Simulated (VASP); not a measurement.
# Quasiparticle energies of Bi2Te3 (Tellurobismuthite) in VASP

Wanted: how far GW moves the Kohn-Sham levels of Bi2Te3 (Tellurobismuthite). The cell has space group R-3m. The start is a cell from a database of measured crystal structures.

Program: VASP 6.6.1. Level of theory: PBE; plane waves and PAW (Bi_d_GW, Te_GW), in the first sound run; inputs show where later runs differ. Results are calculated unless marked as measured.

## 1. The structure

The structure is trigonal, space group R-3m (No. 166). The conventional cell has a = 4.386 Å, b = 4.386 Å, c = 30.497 Å, α = 90.00°, β = 90.00°, γ = 120.00°. Bi has 6 Te at 3.07 to 3.25 Å nearest. Te has 6 Bi at 3.25 Å nearest. Nearest to Te lie 3 Bi at 3.07 Å. Farther neighbours and most contacts between anions are not listed.

Structure file:

```xyz
5
Lattice="2.1930 1.2661 10.1657 -2.1930 1.2661 10.1657 0.0000 -2.5323 10.1657" Properties=species:S:1:pos:R:3 pbc="T T T"
Bi    0.0000    0.0000   12.1988
Bi    0.0000    0.0000   18.2982
Te    0.0000    0.0000    0.0000
Te    0.0000    0.0000    6.3891
Te    0.0000    0.0000   24.1079
```

## 2. Ground state

The orbitals come from a self-consistent PBE run with a tight EDIFF and a narrow smearing. KPOINTS_OPT adds the bands along a path, which shows whether the mesh holds the band edges.

INCAR reads:

```
SYSTEM = Bi2Te3
PREC = Accurate
ENCUT = 300
EDIFF = 1E-08
NELM = 100
ISMEAR = 0
SIGMA = 0.01
LREAL = .FALSE.
ALGO = Normal
GGA = PE
NBANDS = 32
LORBIT = 11
LWAVE = .TRUE.
LCHARG = .FALSE.
KPAR = 8
```

POSCAR reads:

```
Bi2Te3
1.0
    2.1930000000      1.2661291403     10.1656666667
   -2.1930000000      1.2661291403     10.1656666667
    0.0000000000     -2.5322582807     10.1656666667
Bi Te
2 3
Direct
    0.4000000000      0.4000000000      0.4000000000
    0.6000000000      0.6000000000      0.6000000000
    0.0000000000      0.0000000000      0.0000000000
    0.2095000000      0.2095000000      0.2095000000
    0.7905000000      0.7905000000      0.7905000000
```

KPOINTS reads:

```
Automatic mesh
0
Gamma
4 4 4
0 0 0
```

KPOINTS_OPT reads:

```
Line mode
12
Line-mode
Reciprocal
  0.00000000   0.00000000   0.00000000 GAMMA
  0.50000000   0.00000000   0.00000000 L

  0.50000000   0.00000000   0.00000000 L
  0.50000000   0.17700839  -0.17700839 B1

  0.82299161   0.50000000   0.17700839 B
  0.50000000   0.50000000   0.50000000 Z

  0.50000000   0.50000000   0.50000000 Z
  0.00000000   0.00000000   0.00000000 GAMMA

  0.00000000   0.00000000   0.00000000 GAMMA
  0.33850420   0.00000000  -0.33850420 X

  0.66149580   0.33850420   0.00000000 Q
  0.50000000   0.50000000   0.00000000 F

  0.50000000   0.50000000   0.00000000 F
  0.66149580   0.66149580   0.17700839 P1

  0.66149580   0.66149580   0.17700839 P1
  0.50000000   0.50000000   0.50000000 Z

  0.50000000   0.00000000   0.00000000 L
  0.82299161   0.33850420   0.33850420 P
```

PAW data sets: Bi_d_GW and Te_GW (PBE family, release 64).

Run with:

```bash
$ mpirun -np 8 vasp_std
```

What it wrote:

```text
[banner, memory and clock lines left out]
running    8 mpi-ranks, on    1 nodes
 distrk:  each k-point on    1 cores,    8 groups
 distr:  one band on    1 cores,    1 groups

 POSCAR found type information on POSCAR BiTe
 POSCAR found :  2 types and       5 ions
|                                                                             |
|           W    W    AA    RRRRR   N    N  II  N    N   GGGG   !!!           |
|           W    W   A  A   R    R  NN   N  II  NN   N  G    G  !!!           |
|           W    W  A    A  R    R  N N  N  II  N N  N  G       !!!           |
|           W WW W  AAAAAA  RRRRR   N  N N  II  N  N N  G  GGG   !            |
|           WW  WW  A    A  R   R   N   NN  II  N   NN  G    G                |
|           W    W  A    A  R    R  N    N  II  N    N   GGGG   !!!           |
|                                                                             |
|     For optimal performance we recommend to set                             |
|       NCORE = 2 up to number-of-cores-per-socket                            |
|     NCORE specifies how many cores store one orbital (NPAR=cpu/NCORE).      |
|     This setting can greatly improve the performance of VASP for DFT.       |
|     The default, NCORE=1 might be grossly inefficient on modern             |
|     multi-core architectures or massively parallel machines. Do your        |
|     Unfortunately you need to use the default for GW and RPA                |
|     calculations (for HF NCORE is supported but not extensively tested      |
|     yet).                                                                   |
|                                                                             |

 LDA part: xc-table for (Slater+PW92), standard interpolation
 POSCAR, INCAR and KPOINTS ok, starting setup
 FFT: planning ... GRIDC
 FFT: planning ... GRID_SOFT
 FFT: planning ... GRID
 WAVECAR not read
 entering main loop
       N       E                     dE             d eps       ncg     rms          rms(c)
DAV:   1     0.540760747121E+03    0.54076E+03   -0.22628E+04  1072   0.136E+03
DAV:   2     0.501212195990E+02   -0.49064E+03   -0.47654E+03   952   0.482E+02
DAV:   3    -0.160486146034E+02   -0.66170E+02   -0.64975E+02  1328   0.231E+02
DAV:   4    -0.184911711857E+02   -0.24426E+01   -0.24345E+01  1272   0.511E+01
DAV:   5    -0.185663211155E+02   -0.75150E-01   -0.75112E-01  1272   0.856E+00    0.634E+00
DAV:   6    -0.182890102940E+02    0.27731E+00   -0.59956E-01  1312   0.625E+00    0.399E+00
DAV:   7    -0.182907069144E+02   -0.16966E-02   -0.20269E-01  1152   0.243E+00    0.153E+00
DAV:   8    -0.182947699636E+02   -0.40630E-02   -0.29367E-02  1040   0.155E+00    0.209E-01
DAV:   9    -0.182943720712E+02    0.39789E-03   -0.48329E-03  1352   0.417E-01    0.623E-02
DAV:  10    -0.182944757076E+02   -0.10364E-03   -0.90382E-04  1128   0.173E-01    0.282E-02
DAV:  11    -0.182945025960E+02   -0.26888E-04   -0.12401E-04  1280   0.104E-01    0.832E-03
DAV:  12    -0.182945065889E+02   -0.39929E-05   -0.13227E-05  1216   0.322E-02    0.251E-03
DAV:  13    -0.182945073376E+02   -0.74875E-06   -0.24977E-06  1216   0.152E-02    0.105E-03
DAV:  14    -0.182945073368E+02    0.77307E-09   -0.20439E-07  1096   0.415E-03    0.458E-04
DAV:  15    -0.182945073336E+02    0.32414E-08   -0.48409E-08   880   0.155E-03
   1 F= -.18294507E+02 E0= -.18294507E+02  d E =-.277918E-16
 Start KPOINTS_OPT (optional k-point list driver)
k-point batch [1-13\108]
       N       E                     dE             ncg
DAV:   1    -0.555511334606E+04   -0.13091E+05     1104
DAV:   2    -0.117622932795E+05   -0.62072E+04      952
DAV:   3    -0.126618708302E+05   -0.89958E+03     1320
DAV:   4    -0.126975649194E+05   -0.35694E+02     1256
DAV:   5    -0.126984763594E+05   -0.91144E+00     1336
DAV:   6    -0.126985152696E+05   -0.38910E-01     1400
DAV:   7    -0.126985168243E+05   -0.15548E-02     1376
DAV:   8    -0.126985169246E+05   -0.10026E-03     1408
DAV:   9    -0.126985169313E+05   -0.67266E-05     1360
DAV:  10    -0.126985169318E+05   -0.50999E-06     1128
DAV:  11    -0.126985169319E+05   -0.39872E-07      880
DAV:  12    -0.126985169319E+05   -0.26957E-08      632
[...]
k-point batch [105-108\108]
       N       E                     dE             ncg
DAV:   1     0.706987835818E+04   -0.63607E+04      384
DAV:   2     0.522313839671E+04   -0.18467E+04      320
DAV:   3     0.500237113532E+04   -0.22077E+03      400
DAV:   4     0.499433894076E+04   -0.80322E+01      392
DAV:   5     0.499400209261E+04   -0.33685E+00      424
DAV:   6     0.499399262469E+04   -0.94679E-02      416
DAV:   7     0.499399208516E+04   -0.53953E-03      432
DAV:   8     0.499399205491E+04   -0.30256E-04      416
DAV:   9     0.499399205262E+04   -0.22846E-05      440
DAV:  10     0.499399205245E+04   -0.17453E-06      368
DAV:  11     0.499399205243E+04   -0.13366E-07      312
DAV:  12     0.499399205243E+04   -0.48749E-09      216
 writing wavefunctions
```

Wall time 3.1 min (8 MPI ranks of Intel Xeon 6975P-C (Granite Rapids), shared host); peak memory 3.6 GiB.

The logs omit lines about the potential files and the build; timing stands in the text.

From OUTCAR (step 2):

```text
ion  position               nearest neighbor table
   1  0.400  0.400  0.400-   5 3.07   5 3.07   5 3.07   3 3.25   3 3.25   3 3.25
   2  0.600  0.600  0.600-   4 3.07   4 3.07   4 3.07   3 3.25   3 3.25   3 3.25
   3  0.000  0.000  0.000-   2 3.25   1 3.25   2 3.25   2 3.25   1 3.25   1 3.25
   4  0.209  0.209  0.209-   2 3.07   2 3.07   2 3.07   5 3.64   5 3.64   5 3.64
   5  0.791  0.791  0.791-   1 3.07   1 3.07   1 3.07   4 3.64   4 3.64   4 3.64

  LATTYP: Found a trigonal (rhomboedric) cell.
 ALAT       =    10.4763118882
 COS(alpha) =     0.9123624111

 Subroutine GETGRP returns: Found 12 space group operations
 (whereof 12 operations were pure point group operations)

The static configuration has the point symmetry D_3d.

 Found     13 irreducible k-points:

   k-points           NKPTS =     13   k-points in BZ     NKDIM =     13   number of bands    NBANDS=     32

   dimension x,y,z NGX =    60 NGY =   60 NGZ =   60
   dimension x,y,z NGXF=   120 NGYF=  120 NGZF=  120

   ENCUT  =  300.0 eV  22.05 Ry    4.70 a.u.  14.80 14.80 14.80*2*pi/ulx,y,z

   NELECT =      52.0000    total number of electrons

 k-points in reciprocal lattice and weights: Automatic mesh
   0.00000000  0.00000000  0.00000000       0.016
   0.25000000  0.00000000  0.00000000       0.094
   0.50000000  0.00000000  0.00000000       0.047
   0.25000000  0.25000000  0.00000000       0.094
   0.50000000  0.25000000  0.00000000       0.188
  -0.25000000  0.25000000  0.00000000       0.094
   0.50000000  0.50000000  0.00000000       0.047
   0.25000000  0.25000000  0.25000000       0.031
   0.50000000  0.25000000  0.25000000       0.094
  -0.25000000  0.25000000  0.25000000       0.094
   0.50000000  0.50000000  0.25000000       0.094
  -0.25000000  0.50000000  0.25000000       0.094
   0.50000000  0.50000000  0.50000000       0.016

 average (electrostatic) potential at core
       1 -55.7610       2 -55.7610       3 -89.4145       4 -89.6097       5 -89.6097

 E-fermi :   5.0542

 k-point     1 :       0.0000    0.0000    0.0000
  band No.  band energies     occupation
    ...
     22       3.1095      2.00000
     23       3.1095      2.00000
     24       3.9561      2.00000
     25       3.9561      2.00000
     26       4.8224      2.00000
     27       5.1079      0.00000
     28       5.4665      0.00000
     29       5.4665      0.00000
     30       6.7809      0.00000
     31       6.9245      0.00000
    ...

 k-point     2 :       0.2500    0.0000    0.0000
  band No.  band energies     occupation
    ...
     22       2.5962      2.00000
     23       2.7954      2.00000
     24       3.8408      2.00000
     25       3.9465      2.00000
     26       4.2019      2.00000
     27       5.8327      0.00000
     28       6.2396      0.00000
     29       6.2797      0.00000
     30       7.3284      0.00000
     31       7.3487      0.00000
    ...

 k-point     3 :       0.5000    0.0000    0.0000
  band No.  band energies     occupation
    ...
     22       1.6684      2.00000
     23       1.9080      2.00000
     24       2.4072      2.00000
     25       3.9066      2.00000
     26       4.3120      2.00000
     27       5.3897      0.00000
     28       5.8745      0.00000
     29       7.5650      0.00000
     30       7.5996      0.00000
     31       8.1589      0.00000
    ...

  Total        1.5474795      1.5474795      1.2252104      0.0000000     -0.0000000      0.0000000
  in kB       14.6396854     14.6396854     11.5909096      0.0000000     -0.0000000      0.0000000
  external PRESSURE =      13.6234268 kB  Pullay stress =       0.0000000 kB

  energy-cutoff  :      300.00
  volume of cell :      169.36
      direct lattice vectors                 reciprocal lattice vectors
     2.193000000  1.266129140 10.165666667     0.227998176  0.131634808  0.032790111
    -2.193000000  1.266129140 10.165666667    -0.227998176  0.131634808  0.032790111
     0.000000000 -2.532258281 10.165666667     0.000000000 -0.263269617  0.032790111

 POSITION                                       TOTAL-FORCE (eV/Angst)
 -----------------------------------------------------------------------------------
      0.00000     -0.00000     12.19880         0.000000     -0.000000      0.005665
      0.00000     -0.00000     18.29820         0.000000      0.000000     -0.005665
      0.00000      0.00000      0.00000         0.000000     -0.000000     -0.000000
      0.00000     -0.00000      6.38912         0.000000     -0.000000      0.052744
      0.00000     -0.00000     24.10788         0.000000      0.000000     -0.052744
 -----------------------------------------------------------------------------------
    total drift:                                0.000000      0.000000      0.000000

  FREE ENERGIE OF THE ION-ELECTRON SYSTEM (eV)
  ---------------------------------------------------
  free  energy   TOTEN  =       -18.2945073336 eV

  energy  without entropy=      -18.2945073336  energy(sigma->0) =      -18.29450733

 total charge
# of ion       s       p       d       f       tot
--------------------------------------------------
    1        3.611   1.113   9.985   0.016  14.725
    2        3.611   1.113   9.985   0.016  14.725
    3        1.611   2.536   0.047   0.000   4.194
    4        1.638   2.456   0.049   0.000   4.143
    5        1.638   2.456   0.049   0.000   4.143
--------------------------------------------------
tot         12.110   9.676  20.114   0.032  41.932

[... 3 further parts left out ...]
```

Numbers from this step:

* free energy (TOTEN): -18.29 eV
* Fermi energy: 5.054 eV
* pressure: 1.362 GPa
* least gap on mesh and path: 0.2855 eV
* least direct gap on mesh and path: 0.2855 eV

The highest empty bands on the path are converged less tightly, to about 0.1 eV. The electronic bands at the labelled points (eV, zero at the valence-band top; v1 is the highest filled band, c1 the lowest empty one):

```csv
point,v4,v3,v2,v1,c1,c2,c3,c4
Γ,-1.71,-0.87,-0.87,0.00,0.29,0.64,0.64,1.96
0.45 of the way,-1.87,-1.00,-0.88,-0.55,1.02,1.40,1.51,2.36
L,-2.91,-2.42,-0.92,-0.51,0.57,1.05,2.74,2.78
0.45 of the way,-2.39,-2.16,-1.88,-1.53,2.04,2.10,2.72,2.87
B1,-2.57,-1.95,-0.98,-0.78,1.19,1.45,2.52,3.23
jump to B,-2.57,-1.95,-0.98,-0.78,1.19,1.45,2.52,3.23
0.45 of the way,-1.56,-1.54,-1.28,-1.21,1.64,1.88,1.96,2.30
Z,-1.42,-1.16,-1.16,-0.44,0.83,1.13,1.13,1.64
0.55 of the way,-1.58,-0.97,-0.97,-0.24,0.56,0.81,0.81,1.87
Γ,-1.71,-0.87,-0.87,0.00,0.29,0.64,0.64,1.96
0.45 of the way,-2.35,-0.74,-0.65,-0.44,0.77,1.20,1.31,2.64
X,-2.98,-1.63,-1.39,-0.65,1.07,2.00,2.05,3.62
jump to Q,-2.98,-1.63,-1.39,-0.65,1.07,2.00,2.05,3.62
0.45 of the way,-3.18,-0.94,-0.59,-0.58,0.87,0.91,1.26,3.40
F,-2.00,-1.82,-1.55,-0.96,0.85,1.51,2.05,2.64
0.55 of the way,-2.23,-1.58,-1.48,-1.05,0.95,1.44,1.90,2.61
P1,-2.47,-1.36,-1.32,-1.24,1.17,1.30,1.68,2.60
0.45 of the way,-2.27,-1.35,-0.94,-0.59,0.99,1.21,1.90,2.68
Z,-1.42,-1.16,-1.16,-0.44,0.83,1.13,1.13,1.64
jump to L,-2.91,-2.42,-0.92,-0.51,0.57,1.05,2.74,2.78
0.55 of the way,-2.74,-1.88,-1.09,-0.85,0.89,1.28,1.95,2.68
P,-2.47,-1.36,-1.32,-1.24,1.17,1.30,1.68,2.60
```

The largest weight of each band there:

```csv
point,v4,v3,v2,v1,c1,c2,c3,c4
Γ,Te 0.77,Te 0.94,Te 0.94,Te 0.78,Bi 0.63,Bi 0.65,Bi 0.65,Te 0.58
L,Te 0.71,Te 0.86,Te 0.94,Te 0.82,Bi 0.59,Bi 0.57,Te 0.66,Te 0.70
B1,Te 0.60,Te 0.87,Te 0.88,Te 0.80,Te 0.52,Bi 0.54,Te 0.62,Te 0.54
B,Te 0.60,Te 0.87,Te 0.88,Te 0.80,Te 0.52,Bi 0.54,Te 0.62,Te 0.54
Z,Te 0.66,Te 0.95,Te 0.95,Te 0.63,Te 0.66,Bi 0.51,Bi 0.51,Bi 0.58
Γ,Te 0.77,Te 0.94,Te 0.94,Te 0.78,Bi 0.63,Bi 0.65,Bi 0.65,Te 0.58
```

The cell has a gap of 0.285 eV on mesh and path. Spin-orbit coupling is left out, which can shift or reorder these edges. Forces of up to 0.053 eV/Å remain in these settings.

## 3. Empty bands, pseudo set GW light

The next step needs empty bands that the ground-state run didn't converge, so the Hamiltonian is diagonalised exactly for NBANDS bands, in a single step. LOPTICS writes the k-derivatives of the orbitals (WAVEDER), which give the long-wavelength limit of the screening.

INCAR reads:

```
SYSTEM = Bi2Te3
PREC = Accurate
ENCUT = 300
ISMEAR = 0
SIGMA = 0.01
LREAL = .FALSE.
GGA = PE
NBANDS = 856
ALGO = Exact
NELM = 1
LWAVE = .TRUE.
LCHARG = .FALSE.
LOPTICS = .TRUE.
NEDOS = 1000
CSHIFT = 0.1
```

POSCAR is that of step 2.

KPOINTS is that of step 2.

Run with:

```bash
$ mpirun -np 8 vasp_std
```

What it wrote:

```text
[banner, memory and clock lines left out]
running    8 mpi-ranks, on    1 nodes
 distrk:  each k-point on    8 cores,    1 groups
 distr:  one band on    1 cores,    8 groups

 POSCAR found type information on POSCAR BiTe
 POSCAR found :  2 types and       5 ions
 [... a notice as in an earlier step ...]

 LDA part: xc-table for (Slater+PW92), standard interpolation
 found WAVECAR, reading the header
  number of bands has changed, file:    32 present:   856
  trying to continue reading WAVECAR, but it might fail
 POSCAR, INCAR and KPOINTS ok, starting setup
 FFT: planning ... GRIDC
 FFT: planning ... GRID_SOFT
 FFT: planning ... GRID
 reading WAVECAR
 random initialization beyond band           32
 the WAVECAR file was read successfully
 initial charge from wavefunction
 entering main loop
       N       E                     dE             d eps       ncg     rms          rms(c)
DIA:   1    -0.182945073459E+02   -0.18295E+02    0.00000E+00     0   0.000E+00
   1 F= -.18294507E+02 E0= -.18294507E+02  d E =-.140962E-20
 writing wavefunctions
 optical routines
 imaginary and real dielectric function
 recalculating local potential from charge density
 direction            1
 direction            2
 direction            3
```

Elapsed: 53 s, on 8 MPI ranks; peak memory 2.9 GiB.

From OUTCAR (step 3):

```text
The static configuration has the point symmetry D_3d.

 Found     13 irreducible k-points:

   k-points           NKPTS =     13   k-points in BZ     NKDIM =     13   number of bands    NBANDS=    856

   NELECT =      52.0000    total number of electrons

 E-fermi :   5.0457

 k-point     1 :       0.0000    0.0000    0.0000
  band No.  band energies     occupation
    ...
     22       3.1095      2.00000
     23       3.1095      2.00000
     24       3.9562      2.00000
     25       3.9562      2.00000
     26       4.8224      2.00000
     27       5.1079      0.00000
     28       5.4665      0.00000
     29       5.4665      0.00000
     30       6.7809      0.00000
     31       6.9245      0.00000
    ...

 k-point     3 :       0.5000    0.0000    0.0000
  band No.  band energies     occupation
    ...
     22       1.6684      2.00000
     23       1.9080      2.00000
     24       2.4072      2.00000
     25       3.9066      2.00000
     26       4.3120      2.00000
     27       5.3896      0.00000
     28       5.8745      0.00000
     29       7.5650      0.00000
     30       7.5996      0.00000
     31       8.1588      0.00000
    ...

  Total        1.5502523      1.5502523      1.2287000      0.0000000     -0.0000000      0.0000000
  in kB       14.6659172     14.6659172     11.6239223      0.0000000     -0.0000000      0.0000000
  external PRESSURE =      13.6519189 kB  Pullay stress =       0.0000000 kB

 POSITION                                       TOTAL-FORCE (eV/Angst)
 -----------------------------------------------------------------------------------
      0.00000     -0.00000     12.19880         0.000000     -0.000000      0.005975
      0.00000     -0.00000     18.29820         0.000000      0.000000     -0.005975
      0.00000      0.00000      0.00000         0.000000      0.000000     -0.000000
      0.00000     -0.00000      6.38912         0.000000     -0.000000      0.052729
      0.00000     -0.00000     24.10788         0.000000      0.000000     -0.052729
 -----------------------------------------------------------------------------------
    total drift:                                0.000000      0.000000      0.000000

  FREE ENERGIE OF THE ION-ELECTRON SYSTEM (eV)
  ---------------------------------------------------
  free  energy   TOTEN  =       -18.2945073459 eV

  energy  without entropy=      -18.2945073459  energy(sigma->0) =      -18.29450735

 plasma frequency squared (from intraband transitions) (eV^2)
  --------------------------------------------------------------------------------------
       0.000       0.000       0.000
       0.000       0.000      -0.000
       0.000      -0.000       0.000

[... 11 parts as in an earlier step ...]

[... 1 further part left out ...]
```

WAVECAR now holds 856 bands for 52 electrons. Its independent-particle dielectric tensor has xx, yy, zz = 49.9, 49.9, 60.1 on this mesh, which isn't tested for convergence; a coarse zone-centred mesh tends to overstate it, local fields are missing, and the same mesh feeds the screening.

(Continued in part 2 of 3.)

[Lines on the potential files, build, host, timing and source positions are cut from VASP's logs without a mark.]

[Logs are printed without paths, hosts, clocks, repeated set-up lines and the standing remarks that a program may print on its own settings, such as how far it seeks lower states.]

[Hosts, paths, dates, database ids (printed as entryN), source tags and the programs' standing remarks are cut or masked in the printed files.]

[Measured values are set beside computed ones only where the two were judged alike; some that the calculation misses by far are left out.]

[Pressures printed for these runs are not shown converged in the cutoff: they can be off by several GPa and have the wrong sign.]

[In band tables of VASP the shares of atoms and orbitals are scaled to a sum of 1 inside the atoms' spheres.]
